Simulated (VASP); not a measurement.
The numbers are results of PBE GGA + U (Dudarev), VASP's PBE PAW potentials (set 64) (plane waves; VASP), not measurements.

A VASP calculation is set up with these files.

File POSCAR:
```
CrO2
1.0
  4.4835824072   0.0000000000   0.0000000000
  0.0000000000   4.4835824072   0.0000000000
  0.0000000000   0.0000000000   2.9807974247
Cr O
2 4
Cart
  0.0000000000   0.0000000000   0.0000000000
  2.2417912036   2.2417912036   1.4903987123
  1.3529179277   1.3529179277   0.0000000000
  3.5947091313   0.8888732759   1.4903987123
  0.8888732759   3.5947091313   1.4903987123
  3.1306644795   3.1306644795   0.0000000000
```

### INCAR
```
ALGO = Normal   ! blocked Davidson
LDAUL = 2 -1
EDIFF = 1E-7   ! SCF stop (eV)
LDAU = .True.
LMAXMIX = 4
LEFG = .True.
ISIF = 2   ! forces and stress, cell fixed
LCHARG = .True.
ISMEAR = -5
SYSTEM = CrO2
MAGMOM = 2*2.5 4*-0.2
NELM = 100
ISPIN = 2
LDAUU = 3.7 0
PREC = Accurate
GGA = PE   ! PBE
LREAL = .False.   ! projection in real space or not
LDAUTYPE = 2   ! Dudarev
LORBIT = 11   ! lm-projected
LASPH = .True.   ! aspherical one-centre terms
LDAUPRINT = 1
NEDOS = 601   ! DOS grid
LDAUJ = 0 0
LWAVE = .False.
ENCUT = 520
```

### KPOINTS
```
K-points
0
gamma
 8 8 11
0 0 0
```

POTCAR, in this order: Cr_pv O (PBE.64 set). Program: vasp_std.

What VASP printed:

OSZICAR:
```
       N       E                     dE             d eps       ncg     rms          rms(c)
DAV:   1     0.620244844704E+03    0.62024E+03   -0.26764E+04 10808   0.177E+03
DAV:   2     0.141102576368E+02   -0.60613E+03   -0.57358E+03 11904   0.520E+02
DAV:   3    -0.572257404781E+02   -0.71336E+02   -0.69764E+02 12832   0.172E+02
DAV:   4    -0.591862831743E+02   -0.19605E+01   -0.18990E+01 12896   0.280E+01
DAV:   5    -0.592340121165E+02   -0.47729E-01   -0.47591E-01 13688   0.447E+00    0.384E+01
DAV:   6    -0.507595345865E+02    0.84745E+01   -0.15704E+02 12734   0.101E+02    0.360E+01
DAV:   7    -0.453829292689E+02    0.53766E+01   -0.85331E+01 13526   0.855E+01    0.168E+01
DAV:   8    -0.445021311046E+02    0.88080E+00   -0.48385E+00 12868   0.186E+01    0.711E+00
DAV:   9    -0.443568493935E+02    0.14528E+00   -0.24572E+00 14400   0.151E+01    0.375E+00
DAV:  10    -0.443610638762E+02   -0.42145E-02   -0.65773E-01 13540   0.697E+00    0.162E+00
DAV:  11    -0.443682440625E+02   -0.71802E-02   -0.37540E-02 13718   0.138E+00    0.113E+00
DAV:  12    -0.443669106972E+02    0.13334E-02   -0.41657E-03 14486   0.600E-01    0.667E-01
DAV:  13    -0.443663462577E+02    0.56444E-03   -0.61194E-03 14866   0.676E-01    0.195E-01
DAV:  14    -0.443663778979E+02   -0.31640E-04   -0.37399E-04 12760   0.168E-01    0.845E-02
DAV:  15    -0.443663856740E+02   -0.77761E-05   -0.61967E-05 14624   0.468E-02    0.534E-02
DAV:  16    -0.443663914526E+02   -0.57786E-05   -0.54223E-05 13482   0.445E-02    0.390E-02
DAV:  17    -0.443663793990E+02    0.12054E-04   -0.27664E-05 14770   0.526E-02    0.169E-02
DAV:  18    -0.443663723782E+02    0.70208E-05   -0.13249E-05 14214   0.341E-02    0.697E-03
DAV:  19    -0.443663701645E+02    0.22138E-05   -0.16271E-06 11994   0.905E-03    0.287E-03
DAV:  20    -0.443663691394E+02    0.10250E-05   -0.23617E-07  8238   0.304E-03    0.378E-03
DAV:  21    -0.443663675698E+02    0.15696E-05   -0.22536E-07  6204   0.279E-03    0.799E-04
DAV:  22    -0.443663672687E+02    0.30102E-06   -0.72569E-08  6106   0.193E-03    0.606E-04
DAV:  23    -0.443663672960E+02   -0.27251E-07   -0.13222E-08  5868   0.964E-04
   1 F= -.44366367E+02 E0= -.44366367E+02  d E =0.000000E+00  mag=     4.0000
```

**OUTCAR**
```
------------------------ aborting loop because EDIFF is reached ----------------------------------------
  FORCE on cell =-STRESS in cart. coord.  units (eV):
  Direction    XX          YY          ZZ          XY          YZ          ZX
  --------------------------------------------------------------------------------------
  Total       -0.0606489     -0.0606489      0.0438049      0.0000000      0.0000000      0.0000000
  in kB       -1.6216258     -1.6216258      1.1712536      0.0000000      0.0000000      0.0000000
  external PRESSURE =      -0.6906660 kB  Pullay stress =       0.0000000 kB
  volume of cell :       59.92
      direct lattice vectors                 reciprocal lattice vectors
     4.483582407  0.000000000  0.000000000     0.223035936  0.000000000  0.000000000
     0.000000000  4.483582407  0.000000000     0.000000000  0.223035936  0.000000000
     0.000000000  0.000000000  2.980797425     0.000000000  0.000000000  0.335480698
 POSITION                                       TOTAL-FORCE (eV/Angst)
 -----------------------------------------------------------------------------------
      0.00000      0.00000      0.00000        -0.000000      0.000000      0.000000
      2.24179      2.24179      1.49040        -0.000000      0.000000      0.000000
      1.35292      1.35292      0.00000        -0.009849     -0.009849      0.000000
      3.59471      0.88887      1.49040        -0.009849      0.009849     -0.000000
      0.88887      3.59471      1.49040         0.009849     -0.009849      0.000000
      3.13066      3.13066      0.00000         0.009849      0.009849     -0.000000
 -----------------------------------------------------------------------------------
    total drift:                                0.000000      0.000000      0.000000
  FREE ENERGIE OF THE ION-ELECTRON SYSTEM (eV)
  ---------------------------------------------------
  free  energy   TOTEN  =       -44.3663672960 eV

  energy  without entropy=      -44.3663672960  energy(sigma->0) =      -44.36636730

 total charge

# of ion       s       p       d       tot
------------------------------------------
    1        0.353   6.428   3.914  10.695
    2        0.353   6.428   3.914  10.695
    3        1.570   3.451   0.000   5.021
    4        1.570   3.451   0.000   5.021
    5        1.570   3.451   0.000   5.021
    6        1.570   3.451   0.000   5.021
--------------------------------------------------
tot          6.986  26.659   7.829  41.474

 magnetization (x)

# of ion       s       p       d       tot
------------------------------------------
    1        0.029   0.034   2.387   2.450
    2        0.029   0.034   2.387   2.450
    3       -0.006  -0.213   0.000  -0.219
    4       -0.006  -0.213   0.000  -0.219
    5       -0.006  -0.213   0.000  -0.219
    6       -0.006  -0.213   0.000  -0.219
--------------------------------------------------
tot          0.032  -0.783   4.775   4.023
```
(Selected blocks of OUTCAR.)

For a metal the tetrahedron method with Blöchl corrections gives inexact stress and forces.

The compound is CrO2 in the rutile structure. It was relaxed first, which changed the volume by +5 %. A gapless solution with U can be a metastable orbital state.
